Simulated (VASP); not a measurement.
Method: PBE GGA, VASP's PBE PAW potentials (set 64) (plane waves; VASP 6.6.1).

Input for VASP

**INCAR**
```
ALGO = Normal
EDIFF = 1E-7
EDIFFG = -0.01
ENCUT = 600
GGA = PE
IBRION = 2
ISIF = 3
ISMEAR = 1
LASPH = .TRUE.
LCHARG = .FALSE.
LMAXMIX = 4
LREAL = .FALSE.
LWAVE = .FALSE.
NELM = 100
NSW = 40
PREC = Accurate
PSTRESS = 100
SIGMA = 0.1
SYSTEM = NbN
```

**POSCAR**
```
NbN
1
   -0.0000000000     2.1868879565     2.1868879565
    2.1868879565    -0.0000000000     2.1868879565
    2.1868879565     2.1868879565    -0.0000000000
Nb N
1 1
Direct
  1.0000000000   1.0000000000   1.0000000000
  0.5000000000   0.5000000000   0.5000000000
```

File KPOINTS:
```
Automatic mesh
0
gamma
  14 14 14
0 0 0
```

POTCAR, in this order: Nb_sv N (PBE.64 set). Program: vasp_std.

Output of the run:

OSZICAR:
```
       N       E                     dE             d eps       ncg     rms          rms(c)
DAV:   1     0.191887480109E+03    0.19189E+03   -0.11354E+04  2704   0.163E+03
DAV:   2    -0.112891423061E+02   -0.20318E+03   -0.19574E+03  3044   0.541E+02
DAV:   3    -0.233180262987E+02   -0.12029E+02   -0.11482E+02  3991   0.112E+02
DAV:   4    -0.239437275723E+02   -0.62570E+00   -0.62099E+00  3909   0.246E+01
DAV:   5    -0.239696331024E+02   -0.25906E-01   -0.25896E-01  4230   0.402E+00    0.130E+01
DAV:   6    -0.206555132603E+02    0.33141E+01   -0.15629E+01  4429   0.397E+01    0.456E+00
DAV:   7    -0.205281243972E+02    0.12739E+00   -0.79809E-01  3900   0.103E+01    0.281E+00
DAV:   8    -0.205181135341E+02    0.10011E-01   -0.17556E-01  3651   0.468E+00    0.861E-01
DAV:   9    -0.205140843028E+02    0.40292E-02   -0.37801E-02  3914   0.210E+00    0.461E-01
DAV:  10    -0.205142256081E+02   -0.14131E-03   -0.19795E-03  3614   0.599E-01    0.171E-01
DAV:  11    -0.205141208164E+02    0.10479E-03   -0.72027E-04  3573   0.283E-01    0.366E-02
DAV:  12    -0.205141210490E+02   -0.23253E-06   -0.37333E-05  3907   0.792E-02    0.114E-02
DAV:  13    -0.205141216656E+02   -0.61669E-06   -0.26643E-06  4392   0.242E-02    0.740E-03
DAV:  14    -0.205141219484E+02   -0.28273E-06   -0.20282E-07  2361   0.640E-03    0.105E-03
DAV:  15    -0.205141219893E+02   -0.40904E-07   -0.64009E-08  1757   0.427E-03
   1 F= -.19208555E+02 E0= -.19208320E+02  d E =-.192086E+02
```

**OUTCAR**
```
------------------------ aborting loop because EDIFF is reached ----------------------------------------
  FORCE on cell =-STRESS in cart. coord.  units (eV):
  Direction    XX          YY          ZZ          XY          YZ          ZX
  --------------------------------------------------------------------------------------
  Total        1.3057296      1.3057296      1.3057296     -0.0000000     -0.0000000      0.0000000
  in kB      100.0124892    100.0124892    100.0124892     -0.0000000     -0.0000000      0.0000000
  external PRESSURE =       0.0124892 kB  Pullay stress =     100.0000000 kB
  volume of cell :       20.92
      direct lattice vectors                 reciprocal lattice vectors
     0.000000000  2.186887957  2.186887957    -0.228635399  0.228635399  0.228635399
     2.186887957  0.000000000  2.186887957     0.228635399 -0.228635399  0.228635399
     2.186887957  2.186887957  0.000000000     0.228635399  0.228635399 -0.228635399
  FREE ENERGIE OF THE ION-ELECTRON SYSTEM (eV)
  ---------------------------------------------------
  free  energy   TOTEN  =       -20.5141219893 eV

  energy  without entropy=      -20.5134155674  energy(sigma->0) =      -20.51388652
  enthalpy is  TOTEN    =       -19.2085554471 eV   P V=        1.3055665422

 reached required accuracy - stopping structural energy minimisation
```
(Selected blocks of OUTCAR.)

The compound is NbN in the rock salt structure, the cubic δ form, which competes with hexagonal ones. It was relaxed first under an external pressure of 10 GPa. VASP warned that the highest band is occupied, so more bands are needed.
